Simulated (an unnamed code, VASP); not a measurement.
# W2S2N (W2NS2 MXene bilayer, AA): VASP beside the unnamed code

Wanted: the spread between two codes on one cell, functional and k mesh. The cell is taken from a series of runs on this material, whose earlier steps may have relaxed, scaled, displaced or heated it; both programs get it as it stands.

Program: the unnamed code. Level of theory: plane waves, with VASP 6.6.1 beside it; LDA. Results are calculated unless marked as measured.

## (1) Set-up

The cell holds 10 atoms: 4 S, 4 W and 2 N. Its edges and angles: a = 2.966 Å, b = 2.966 Å, c = 33.171 Å, α = 90.0°, β = 90.0°, γ = 120.0°. Vacuum lies along c.

## (2) the unnamed code: single point, LDA

The unnamed code runs on its default PAW (the set named soft_2) files.

With cell and atoms fixed, the geometry can't cause a difference; cores, projectors, grids and the points listed under the comparison can.

Contents of input.yaml:

```yaml
crystal:
  lattice:
    - [2.9657850575, 0.0, 0.0]
    - [-1.4828925288, 2.568445202, 0.0]
    - [0.0, 0.0, 33.1712532684]
  atoms:
    - { symbol: S, position: [0.3333333333, 0.6666666667, 0.2713192633] }
    - { symbol: W, position: [0.6666666667, 0.3333333333, 0.320889576] }
    - { symbol: "N", position: [0.0, 0.0, 0.3628802533] }
    - { symbol: W, position: [0.3333333333, 0.6666666667, 0.4045590002] }
    - { symbol: S, position: [0.6666666667, 0.3333333333, 0.4541979106] }
    - { symbol: S, position: [0.3333333333, 0.6666666667, 0.5458020894] }
    - { symbol: W, position: [0.6666666667, 0.3333333333, 0.5954409998] }
    - { symbol: "N", position: [0.0, 0.0, 0.6371197467] }
    - { symbol: W, position: [0.3333333333, 0.6666666667, 0.679110424] }
    - { symbol: S, position: [0.6666666667, 0.3333333333, 0.7286807367] }
kpoints:
  mp_grid: { grid: [18, 18, 1] }
  band_path:
    path: [[0, 0, 0], [0.5, 0, 0], [0.33333333, 0.33333333, 0], [0, 0, 0]]
    npoints: 16
hamiltonian:
  xc: lda
scf:
  occupations: { method: fermi_dirac, width: 0.02585 }
  convergence: { dr2_threshold: 1.0e-10 }
efield:
  axis: 3
  dipole_correction: true
  ramp_position: 0.97
  ramp_width: 0.06
  amplitude: 0
output:
  dos: { projected: true, e_range: [-6, 5] }
  bader: true
  write_potential: true
  write_density: true
  volumetric_format: npy
  elf: true
```

Launch:

```
> dft run input.yaml --threads 4 --pin off --max-ram 6144MiB --backend cpu --events-out ev --progress --plain --runs-dir out
```

Numbers of over 12 decimals in the logs are rounded to 6 here.

Output:

```text
Engine: dft, x86_64-unknown-linux-gnu
Pseudopotentials: kind: paw
Pseudopotential: S, paw, valence charge 6, recommended cutoff 420 eV (normal), S.paw
Pseudopotential: W, paw, valence charge 14, recommended cutoff 420 eV (normal), W.paw
Pseudopotential: N, paw, valence charge 5, recommended cutoff 420 eV (normal), N.paw
Functional definition: SPW92
  exchange = slater_x
  correlation = pw_c
Crystal: 10 atoms, lattice volume = 252.681 Å³
Basis set: ecut = 420 eV, 4839 PW (Γ)
Bands: 55, of which v1, the nominal top of the filled ones, is band 45 counted from 1 (44 counted from 0)
Symmetry: 6 space group operations
k-points: 37 of 324 (time reversal used)
Non-local potential: S, projectors of the file, l = 0: 2, l = 1: 2, l = 2: 2
Non-local potential: W, projectors of the file, l = 0: 3, l = 1: 2, l = 2: 2, l = 3: 1
Non-local potential: N, projectors of the file, l = 0: 2, l = 1: 2, l = 2: 1
PAW form: soft (Blöchl's): semilocal exchange-correlation on the pseudo side does not see the compensation charge
PAW frozen core: S, regenerated for the run's functional, and the local potential with it (the file was generated under x = pbe(κ = 0.804, μ = 0.219515), c = pbe(β = 0.066725))
PAW frozen core: W, regenerated for the run's functional, and the local potential with it (the file was generated under x = pbe(κ = 0.804, μ = 0.219515), c = pbe(β = 0.066725))
PAW frozen core: N, regenerated for the run's functional, and the local potential with it (the file was generated under x = pbe(κ = 0.804, μ = 0.219515), c = pbe(β = 0.066725))
PAW one-centre angular grid: S, 110 points (default); XC on 64 Gauss nodes
PAW one-centre angular grid: W, 590 points (default); XC on 64 Gauss nodes
PAW one-centre angular grid: N, 110 points (default); XC on 64 Gauss nodes
Initial density: superposition of atomic densities (neutral atoms: chi_scale 0, normalization atom), corrected by the library's trained network
Initial wavefunctions: pseudopotential atomic-orbital guess
Functional: x = slater, c = lda
SCF iter   1: F=—  HF=-44748.972852 eV  |F-HF|=—  |Δ(HF+E_count)|=         —  Δρ=8.20e-3  dr2=3.35e-1  ethr=1.77e-3  p=0.000 e·Å  D=8.82e-14 V/Å  ΔV_dip=-0.00 eV  dr2_dipole=3.28e-6  V_vac-E_F(+/−)=5.30/5.30 eV  ⟨swp⟩=9.7  Hψ=10713  notcnv=0  defer=4
efield: sawtooth ramp at fractional position 0.9700 (set: `efield.ramp_position`, or a place that a band, a saddle search or an elastic batch's reference lends), width 0.0600; the density the first Hamiltonian is built on has a dipole p = 0.000 e·Å; the dipole correction subtracts the counter field D = 8.82e-14 V/Å, which shifts the + side's vacuum level by -0.00 eV against the − side's; the planar-averaged density in the ramp window peaks in size at 1.5e-5 e/Å³
preconditioner: auto → LDOS  [metal: Δε(μ)=0.014 eV  Ē_g=8.509 eV  σ=0.026 eV  W_gap=0.13  n_scr=24 (ndim 8)  ℏωp=17.8 eV  f_vac=0.447  D(μ)=6.16/eV (n_scr^D=22)  β→1.0]
SCF iter   2: F=—  HF=-44748.932379 eV  |F-HF|=—  |Δ(HF+E_count)|=   4.05e-2  Δρ=2.37e-3  dr2=1.90e-2  ethr=3.72e-4  p=0.000 e·Å  D=1.01e-5 V/Å  ΔV_dip=-0.00 eV  dr2_dipole=3.74e-6  V_vac-E_F(+/−)=5.22/5.22 eV  ⟨swp⟩=3.5  Hψ=4178  notcnv=0  defer=93
SCF iter   3: F=—  HF=-44748.929255 eV  |F-HF|=—  |Δ(HF+E_count)|=   3.12e-3  Δρ=1.07e-3  dr2=4.75e-3  ethr=2.12e-5  p=-0.000 e·Å  D=-1.17e-5 V/Å  ΔV_dip=0.00 eV  dr2_dipole=1.38e-8  V_vac-E_F(+/−)=5.24/5.24 eV  ⟨swp⟩=3.1  Hψ=4684  notcnv=0  defer=93
SCF iter   4: F=—  HF=-44748.927881 eV  |F-HF|=—  |Δ(HF+E_count)|=   1.37e-3  Δρ=2.04e-4  dr2=3.25e-4  ethr=5.28e-6  p=0.000 e·Å  D=3.83e-6 V/Å  ΔV_dip=-0.00 eV  dr2_dipole=4.00e-11  V_vac-E_F(+/−)=5.25/5.25 eV  ⟨swp⟩=2.8  Hψ=3914  notcnv=0  defer=93
SCF iter   5: F=—  HF=-44748.927830 eV  |F-HF|=—  |Δ(HF+E_count)|=   5.15e-5  Δρ=6.46e-5  dr2=1.07e-5  ethr=3.61e-7  p=0.000 e·Å  D=7.00e-9 V/Å  ΔV_dip=-0.00 eV  dr2_dipole=3.48e-10  V_vac-E_F(+/−)=5.25/5.25 eV  ⟨swp⟩=2.5  Hψ=3245  notcnv=0  defer=93
SCF iter   6: F=—  HF=-44748.927827 eV  |F-HF|=—  |Δ(HF+E_count)|=   2.85e-6  Δρ=1.37e-5  dr2=5.22e-7  ethr=1.18e-8  p=0.000 e·Å  D=2.64e-7 V/Å  ΔV_dip=-0.00 eV  dr2_dipole=1.92e-10  V_vac-E_F(+/−)=5.25/5.25 eV  ⟨swp⟩=2.9  Hψ=3552  notcnv=0  defer=93
SCF iter   7: F=—  HF=-44748.927818 eV  |F-HF|=—  |Δ(HF+E_count)|=   9.12e-6  Δρ=2.69e-6  dr2=2.78e-8  ethr=5.80e-10  p=0.000 e·Å  D=3.43e-8 V/Å  ΔV_dip=-0.00 eV  dr2_dipole=1.48e-11  V_vac-E_F(+/−)=5.25/5.25 eV  ⟨swp⟩=2.7  Hψ=3992  notcnv=0  defer=93
SCF iter   8: F=—  HF=-44748.927818 eV  |F-HF|=—  |Δ(HF+E_count)|=   8.15e-9  Δρ=5.99e-7  dr2=1.87e-9  ethr=3.09e-11  p=0.000 e·Å  D=4.64e-8 V/Å  ΔV_dip=-0.00 eV  dr2_dipole=9.17e-12  V_vac-E_F(+/−)=5.25/5.25 eV  ⟨swp⟩=2.4  Hψ=3449  notcnv=0  defer=93
SCF iter   9: F=-44748.927818 eV  HF=-44748.927818 eV  |F-HF|=6.55e-11  |Δ(HF+E_count)|=  3.86e-10  Δρ=1.28e-7  dr2=8.64e-11  ethr=1.00e-12  p=0.000 e·Å  D=1.95e-9 V/Å  ΔV_dip=-0.00 eV  dr2_dipole=1.63e-13  V_vac-E_F(+/−)=5.25/5.25 eV  ⟨swp⟩=10.6  Hψ=8798  notcnv=0
SCF 1 converged in 9 iterations: F = -44748.927818 eV  dr2 = 8.64e-11
  greatest PAW one-centre occupation: 1.000 electrons in one spin orbital (limit 2), on the W atom at site 1 (counted from 0), in its partial waves of l = 0
NSCF: frozen V_eff on 49 k-points
efield: sawtooth ramp at fractional position 0.9700 (kept from the solve that this one continues, or follows in the run), width 0.0600; the density the first Hamiltonian is built on has a dipole p = 0.000 e·Å; the dipole correction subtracts the counter field D = 1.95e-9 V/Å, which shifts the + side's vacuum level by -0.00 eV against the − side's; the planar-averaged density in the ramp window peaks in size at 1.7e-6 e/Å³
WARN: The output density's exchange-correlation potential varies sharply where the density is thin. Do not read a vacuum level from v_tot or v_xc, or from such a field of the output density. On a cell that repeats whose density bears no net charge and no dipole along the vacuum's axis use v_es (v_loc + v_h of the components); under efield.dipole_correction with no amplitude use v_es + v_field, which holds any externa [...]
SCF converged after 9 iterations
Free energy (F): -44748.927818 eV
Harris-Foulkes:  -44748.927818 eV  (|F-HF|=6.55e-11)
Internal energy: -44748.914442 eV  (E = F + TS)
E sigma→0 (E₀):  -44748.921130 eV
Entropy (-TS):   -0.013376 eV (-1.338 meV/atom)
Fermi energy:    6.207833 eV
Dipole field:    D = -0.000000 V/Å  (p = -0.000001 e·Å, saw-weighted, corrected)
Work function:   Φ+ = 5.2458 eV   Φ− = 5.2457 eV
Levels:          The Fermi level and band energies are counted from a zero that moves with the ramp; work functions are not
--- Per-component energies (eV) ---
  E_band       = -1355.031390
  E_kinetic    = 2515.089506
  E_local      = -130645.246748  (includes V_loc(G=0)·N_el)
  E_nonlocal   = 238.581452
  E_hartree    = 64294.700438
  E_xc         = -1571.553983
  E_vxc        = -1468.256687  (∫ρ·V_xc dr)
  E_paw        = -35751.009925  (= ΣΔE_a)
  E_vpaw       = -584.597821  (= ΣTr[D̂ρ^β])
  E_aug_tail   = -0.000067  (compensation charges beyond the density's cutoff)
  E_efield     = 0.000000  (sawtooth field / dipole correction)
  E_vefield    = 0.000000  (∫n·V_field dr)
  E_ewald      = 56168.619395
  E_core_change = 1.905490  (= ΣΔE_core)
  E_smearing   = -0.013376  (= −TS)
  E_closure    = 0.000000  (closes the sum)
  Σ components = -44748.927818   (vs F -44748.927818, Δ=0.00e0)
--- Band table (eV; the first three rows and the last of 37) ---
  k-point 0: bands = [... 41 lower, 5.4737, 5.5779, 5.5779, 5.5889, 5.5889, 5.6201, 5.8729, 6.4049, ... 6 higher]
  k-point 1: bands = [... 41 lower, 4.9660, 5.7249, 5.9023, 6.0168, 6.0405, 6.1338, 6.1488, 6.2650, ... 6 higher]
  k-point 2: bands = [... 41 lower, 4.5886, 5.5746, 5.6870, 5.9499, 6.0711, 6.1980, 6.2216, 6.6173, ... 6 higher]
  k-point 36: bands = [... 41 lower, 6.0725, 6.4884, 6.4884, 6.5470, 6.5470, 6.9644, 7.2709, 7.9632, ... 6 higher]
--- Bader charges: 10 sites ---
  site symbol  charge [e]  shift [e]
     0      S     -0.6215     0.0031
     1      W      1.3901     0.0046
     2      N     -1.5446     0.0030
     3      W      1.3969     0.0046
     4      S     -0.6208     0.0031
     5      S     -0.6208     0.0031
     6      W      1.3969     0.0046
     7      N     -1.5446     0.0030
     8      W      1.3901     0.0046
     9      S     -0.6215     0.0031
  estimated error of the sums over rays = 5.6e-4 e
```

Wall time 36 s (4 threads of Intel Xeon Platinum 8488C (Sapphire Rapids), shared host); peak memory 1 GiB.

## (3) VASP: single point, LDA

The same cell, functional (in two slightly different forms), mesh and smearing now go to VASP, with its own data sets.

Lines of VASP's logs that name or quote its potential files are left out.

Contents of INCAR:

```
SYSTEM = W2S2N
PREC = Accurate
ENCUT = 520
EDIFF = 1E-06
NELM = 120
ISMEAR = -1
SIGMA = 0.02585
LREAL = .FALSE.
ALGO = Normal
GGA = PW92
NBANDS = 39
LASPH = .TRUE.
LORBIT = 11
LWAVE = .FALSE.
LCHARG = .FALSE.
ISIF = 2
LDIPOL = .TRUE.
IDIPOL = 3
DIPOL = 0.5 0.5 0.5
LVHAR = .TRUE.
GGA_COMPAT = .FALSE.
NELMDL = -8
KPAR = 2
```

Contents of POSCAR:

```
W2S2N
1.0
    2.9657850575      0.0000000000      0.0000000000
   -1.4828925288      2.5684452020      0.0000000000
    0.0000000000      0.0000000000     33.1712532684
S W N
4 4 2
Direct
    0.3333333333      0.6666666667      0.2713192633
    0.6666666667      0.3333333333      0.4541979106
    0.3333333333      0.6666666667      0.5458020894
    0.6666666667      0.3333333333      0.7286807367
    0.6666666667      0.3333333333      0.3208895760
    0.3333333333      0.6666666667      0.4045590002
    0.6666666667      0.3333333333      0.5954409998
    0.3333333333      0.6666666667      0.6791104240
    0.0000000000      0.0000000000      0.3628802533
    0.0000000000      0.0000000000      0.6371197467
```

Contents of KPOINTS:

```
Automatic mesh
0
Gamma
18 18 1
0 0 0
```

The projector-augmented-wave data sets are S, W and N (LDA family, release 64).

Launch:

```
> mpirun -np 2 vasp_std
```

Output:

```text
[banner, memory and clock lines left out]
running    2 mpi-ranks, on    1 nodes
 distrk:  each k-point on    1 cores,    2 groups
 distr:  one band on    1 cores,    1 groups

 POSCAR found type information on POSCAR S W N
 POSCAR found :  3 types and      10 ions
|                                                                             |
|               ----> ADVICE to this user running VASP <----                  |
|                                                                             |
|     You enforced a specific xc type in the INCAR file but a different       |
|     [... a line on the potential file left out ...]
|     I HOPE YOU KNOW WHAT YOU ARE DOING!                                     |
|                                                                             |

 LDA part: xc-table for (Slater(with rela. corr.)+PW92), standard interpolation
 POSCAR, INCAR and KPOINTS ok, starting setup
 FFT: planning ... GRIDC
 FFT: planning ... GRID_SOFT
 FFT: planning ... GRID
 WAVECAR not read
 entering main loop
       N       E                     dE             d eps       ncg     rms          rms(c)
DAV:   1     0.395757266175E+03    0.39576E+03   -0.25151E+04  2902   0.126E+03
DAV:   2    -0.574387849567E+02   -0.45320E+03   -0.43452E+03  3930   0.287E+02
DAV:   3    -0.103945871006E+03   -0.46507E+02   -0.44959E+02  3686   0.915E+01
DAV:   4    -0.106073336950E+03   -0.21275E+01   -0.20702E+01  4118   0.194E+01
DAV:   5    -0.106145387724E+03   -0.72051E-01   -0.71010E-01  3957   0.334E+00
DAV:   6    -0.106148340886E+03   -0.29532E-02   -0.29481E-02  4276   0.640E-01
DAV:   7    -0.106148498591E+03   -0.15771E-03   -0.15750E-03  4052   0.118E-01
DAV:   8    -0.106148507391E+03   -0.87998E-05   -0.87893E-05  3700   0.217E-02    0.605E+01
DAV:   9    -0.985958009298E+02    0.75527E+01   -0.46743E+01  3839   0.286E+01    0.259E+01
DAV:  10    -0.981602137840E+02    0.43559E+00   -0.12221E+01  3693   0.160E+01    0.149E+01
DAV:  11    -0.978119554920E+02    0.34826E+00   -0.49707E+00  4292   0.995E+00    0.288E+00
DAV:  12    -0.978780273061E+02   -0.66072E-01   -0.72718E+00  4612   0.103E+01    0.263E+00
DAV:  13    -0.974674852317E+02    0.41054E+00   -0.19632E+00  4471   0.566E+00    0.517E-01
DAV:  14    -0.974702426226E+02   -0.27574E-02   -0.80774E-02  3757   0.130E+00    0.506E-01
[...]
DAV:  24    -0.974700873045E+02   -0.29156E-04   -0.25531E-06  2660   0.824E-03    0.152E-02
DAV:  25    -0.974701110769E+02   -0.23772E-04   -0.59833E-06  3308   0.988E-03    0.733E-03
DAV:  26    -0.974701163024E+02   -0.52255E-05   -0.42057E-07  2220   0.329E-03    0.505E-03
DAV:  27    -0.974701252314E+02   -0.89289E-05   -0.44095E-07  2260   0.289E-03    0.210E-03
DAV:  28    -0.974701304205E+02   -0.51892E-05   -0.29184E-07  2244   0.199E-03    0.158E-03
DAV:  29    -0.974701316075E+02   -0.11870E-05   -0.94292E-08  2206   0.117E-03    0.155E-03
DAV:  30    -0.974701329373E+02   -0.13297E-05   -0.98884E-08  2220   0.934E-04    0.893E-04
DAV:  31    -0.974701332551E+02   -0.31782E-06   -0.52170E-08  2213   0.778E-04
   1 F= -.97470133E+02 E0= -.97463443E+02  d E =-.133804E-01
```

(Part 1 of 2 ends here.)

[Lines on the potential files, build, host, timing and source positions are cut from VASP's logs without a mark.]

[Logs are printed without paths, hosts, clocks, repeated set-up lines and the standing remarks that a program may print on its own settings, such as how far it seeks lower states.]

[Hosts, paths, dates, database ids (printed as entryN), source tags and the programs' standing remarks are cut or masked in the printed files.]

[VASP runs that did not converge can be left out without a line of their own.]
